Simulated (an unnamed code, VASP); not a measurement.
# SiSe2: VASP beside the unnamed code

One calculation is typed for both programs; each brings its own data sets. How far apart do they land? The cell is taken from a series of runs on this material, whose earlier steps may have relaxed, scaled, displaced or heated it; both programs get it as it stands.

Main program and level: unnamed code; plane waves, with VASP 6.6.1 beside it; PBE.

### Step 1. Set-up

The cell holds 3 atoms: 1 Si and 2 Se. Cell: a = 3.608 Å, b = 3.608 Å, c = 30.460 Å, α = 90.0°, β = 90.0°, γ = 120.0°. Vacuum lies along c.

### Step 2. The unnamed code: zone-centre phonons, PBE

The unnamed code runs on its PAW soft_1 files.

Second derivatives magnify differences that forces hide, and they need a tight electronic threshold.

input.yaml reads:

```yaml
crystal:
  lattice:
    - [3.6077093878, 0.0, 0.0]
    - [-1.8038546939, 3.1243679793, 0.0]
    - [0.0, 0.0, 30.46]
  atoms:
    - { symbol: Si, position: [0.3333333333, 0.6666666667, 0.3282994091] }
    - { symbol: Se, position: [0.6666666667, 0.3333333333, 0.3804101639] }
    - { symbol: Se, position: [0.6666666667, 0.3333333333, 0.2761886543] }
  periodic: [true, true, false]
kpoints:
  mp_grid: { grid: [15, 15, 1] }
hamiltonian:
  xc: pbe
  pseudopotentials: { kind: paw, paw: { folder: soft_1 } }
scf:
  occupations: { method: methfessel_paxton, width: 0.2 }
output:
  eigenvalues: true
phonons:
  method: dfpt
```

Command:

```
> dft run input.yaml --threads 4 --pin off --max-ram 16384MiB --backend cpu --events-out ev --progress --plain --runs-dir out
```

Numbers of over 12 decimals in the logs are rounded to 6 here.

What it wrote:

```text
Warning: crystal.symmetry: narrowed to the stabiliser of the run's FFT grids — unitary ops 12 → 6. A phonons.method: dfpt run fills in the rows of the dynamical matrix that it does not solve by its symmetry operations, which is exact only for operations that map its FFT grids onto themselves: filled in by any other, the frequencies could depend on the order in which like atoms are typed, or, by more than the grids' own error, on where the crystal sits among the grids' points. Excluded: 6 operations. The run can therefore solve more perturbations, solve them on more k-points, or both, and cost more. [rest of the remark cut]
Engine: dft, aarch64-unknown-linux-gnu
Pseudopotentials: kind: paw
Pseudopotential: Si, paw, valence charge 4, recommended cutoff 420 eV (normal), soft_1/Si.paw
Pseudopotential: Se, paw, valence charge 16, recommended cutoff 420 eV (normal), soft_1/Se.paw
Functional definition: PBE
  parameter kappa = 0.804
  parameter beta = 0.066725
  exchange = pbe_x(kappa = kappa, mu = beta*pi^2/3)
  correlation = pbe_c(beta = beta)
Crystal: 3 atoms, lattice volume = 343.339 Å³
Basis set: ecut = 420 eV, 6617 PW (Γ), exchange–correlation on 50×50×432 points (8 copies of the dense FFT grid, shifted against one another)
Bands: 22, of which v1, the nominal top of the filled ones, is band 18 counted from 1 (17 counted from 0)
Symmetry: 12 space group operations
k-points: 64 of 225 (irreducible under 2 space group operations, time reversal used)
Non-local potential: Si, projectors of the file, l = 0: 2, l = 1: 2, l = 2: 1
Non-local potential: Se, projectors of the file, l = 0: 2, l = 1: 2, l = 2: 3, l = 3: 1
PAW form: soft (Blöchl's): semilocal exchange-correlation on the pseudo side does not see the compensation charge
PAW one-centre angular grid: Si, 110 points (default); XC on 64 Gauss nodes
PAW one-centre angular grid: Se, 590 points (default); XC on 64 Gauss nodes
Initial density: superposition of atomic densities (neutral atoms: chi_scale 0, normalization atom)
Initial wavefunctions: pseudopotential atomic-orbital guess
Functional: x = pbe(κ = 0.804, μ = 0.219515), c = pbe(β = 0.066725)
iter 1 solved again at ethr=2.18e-3 eV; its pass at ethr=3.10e-3 eV (dr2=7.86e-1 eV) is discarded
SCF iter   1: F=—  HF=-11573.784420 eV  |F-HF|=—  |Δ(HF+E_count)|=         —  Δρ=1.37e-2  dr2=7.96e-1  ethr=2.18e-3  ⟨swp⟩=1.3  Hψ=11417  notcnv=0
preconditioner: auto → LDOS  [metal: Δε(μ)=0.123 eV  Ē_g=8.936 eV  σ=0.200 eV  W_gap=0.49  n_scr=18 (ndim 8)  ℏωp=8.0 eV  f_vac=0.764  D(μ)=1.00/eV (n_scr^D=6)  β→1.0]
SCF iter   2: F=—  HF=-11573.628392 eV  |F-HF|=—  |Δ(HF+E_count)|=   1.56e-1  S|Δr|=    0.00e0  Δρ=4.26e-3  dr2=9.20e-2  ethr=2.18e-3  ⟨swp⟩=3.2  Hψ=2672  notcnv=0
SCF iter   3: F=—  HF=-11573.601882 eV  |F-HF|=—  |Δ(HF+E_count)|=   2.65e-2  S|Δr|=    0.00e0  Δρ=9.22e-4  dr2=4.70e-3  ethr=2.56e-4  ⟨swp⟩=3.8  Hψ=3797  notcnv=0
SCF iter   4: F=—  HF=-11573.600077 eV  |F-HF|=—  |Δ(HF+E_count)|=   1.81e-3  S|Δr|=    0.00e0  Δρ=1.75e-4  dr2=1.96e-4  ethr=1.31e-5  ⟨swp⟩=3.1  Hψ=2913  notcnv=0
SCF iter   5: F=—  HF=-11573.600086 eV  |F-HF|=—  |Δ(HF+E_count)|=   8.62e-6  S|Δr|=    0.00e0  Δρ=5.81e-5  dr2=1.67e-5  ethr=5.43e-7  ⟨swp⟩=3.9  Hψ=3415  notcnv=0
SCF iter   6: F=—  HF=-11573.600099 eV  |F-HF|=—  |Δ(HF+E_count)|=   1.35e-5  S|Δr|=    0.00e0  Δρ=1.60e-5  dr2=1.30e-6  ethr=4.63e-8  ⟨swp⟩=2.6  Hψ=2218  notcnv=0
SCF iter   7: F=—  HF=-11573.600134 eV  |F-HF|=—  |Δ(HF+E_count)|=   3.54e-5  S|Δr|=    0.00e0  Δρ=4.50e-6  dr2=1.45e-7  ethr=3.61e-9  ⟨swp⟩=3.0  Hψ=3177  notcnv=0
SCF iter   8: F=—  HF=-11573.600134 eV  |F-HF|=—  |Δ(HF+E_count)|=   6.80e-8  S|Δr|=    0.00e0  Δρ=1.14e-6  dr2=4.26e-9  ethr=4.03e-10  ⟨swp⟩=3.2  Hψ=3055  notcnv=0
SCF iter   9: F=—  HF=-11573.600134 eV  |F-HF|=—  |Δ(HF+E_count)|=   2.24e-8  S|Δr|=    0.00e0  Δρ=2.20e-7  dr2=2.19e-10  ethr=1.18e-11  ⟨swp⟩=3.0  Hψ=2464  notcnv=0
SCF iter  10: F=-11573.600134 eV  HF=-11573.600134 eV  |F-HF|=4.73e-11  |Δ(HF+E_count)|=   1.46e-9  S|Δr|=    0.00e0  Δρ=1.94e-8  dr2=1.68e-12  ethr=1.00e-12  ⟨swp⟩=12.2  Hψ=11233  notcnv=0
SCF 1 converged in 10 iterations: F = -11573.600134 eV  dr2 = 1.68e-12
  greatest PAW one-centre occupation: 1.000 electrons in one spin orbital (limit 2), on the Se atom at site 2 (counted from 0), in its partial waves of l = 2
DFPT response loops at Γ: preconditioner auto → none (partly filled bands, converged f_vac=0.767); β = 0.50; Broyden in place of MSR1
SCF converged after 10 iterations
Stability not checked: this state was not tested for a lower state beside it, because cold or Methfessel-Paxton smearing, or corrected tetrahedra, fill the levels in a way that the test cannot read (fill_not_monotonic; see scf.lower_state_search)
Free energy (F): -11573.600134 eV
Harris-Foulkes:  -11573.600134 eV  (|F-HF|=4.73e-11)
Internal energy: -11573.603049 eV  (E = F + TS)
E sigma→0 (E₀):  -11573.600863 eV
Entropy (-TS):   0.002915 eV (0.972 meV/atom)
Fermi energy:    -5.585574 eV
Step filling:    the computed levels leave a gap of 0.0000 eV = 0.0 smearing widths at the electron count; against every level under it full and every level over it empty, smearing changes F+E_penalty+E_count by -0.032 meV and its σ→0 estimate by -0.761 meV
--- Per-component energies (eV) ---
  E_band       = -1239.434365
  E_kinetic    = 258.597556
  E_local      = -66025.196989  (includes V_loc(G=0)·N_el)
  E_nonlocal   = -687.648552
  E_hartree    = 32909.473146
  E_xc         = -224.454078
  E_vxc        = -225.631373  (∫ρ·V_xc dr)
  E_paw        = -4771.528906  (= ΣΔE_a)
  E_vpaw       = -378.500520  (= ΣTr[D̂ρ^β])
  E_aug_tail   = -0.000698  (compensation charges beyond the density's cutoff)
  E_ewald      = 26967.155472
  E_smearing   = 0.002915  (= −TS)
  E_closure    = 0.000000  (closes the sum)
  Σ components = -11573.600134   (vs F -11573.600134, Δ=0.00e0)
--- Band table (eV; the first three rows and the last of 64) ---
  k-point 0: bands = [... 14 lower, -6.7421, -6.7421, -5.3487, -5.3487, -5.0518, -2.4272, -2.4272, -1.9859]
  k-point 1: bands = [... 14 lower, -7.2956, -6.8472, -5.6962, -5.4084, -4.6313, -2.5267, -2.2872, -1.6937]
  k-point 2: bands = [... 14 lower, -7.4120, -7.1120, -6.3746, -5.5692, -4.2373, -2.5936, -1.9412, -1.1817]
  k-point 63: bands = [... 14 lower, -9.6213, -9.4657, -7.4624, -6.0131, -4.6044, -2.5399, -1.2738, -0.5773]
--- Phonons (Γ-DFPT): 6 representative perturbations + reference, on 64 of 225 k-points (Σ response iterations 24) ---
  ASR residual: 1.209e-5 → 0.000e0 eV/Å²; symmetrization residual: 4.260e-6 eV/Å²
  The last average, over the group as it would stand without the narrowing to the FFT grids, took up to 1.235e-6 eV/Å² of the zone centre's force constants
  ASR residual per site (eV/Å²): 1.21e-5 4.73e-6 2.51e-6
  Γ frequencies (cm⁻¹): -132.36 -132.36 0.00 0.00 0.00 155.66 155.66 222.71 340.89
  non-analytic LO–TO correction: not included (Born effective charges unavailable; polar crystals: no LO–TO splitting at Γ)
```

Elapsed: 1.8 min, on 4 threads of Arm Neoverse V1, shared host; peak memory 1.9 GiB.

(Continued in part 2 of 2.)

[Lines on the potential files, build, host, timing and source positions are cut from VASP's logs without a mark.]

[Logs are printed without paths, hosts, clocks, repeated set-up lines and the standing remarks that a program may print on its own settings, such as how far it seeks lower states.]

[Hosts, paths, dates, database ids (printed as entryN), source tags and the programs' standing remarks are cut or masked in the printed files.]

[VASP runs that did not converge can be left out without a line of their own.]
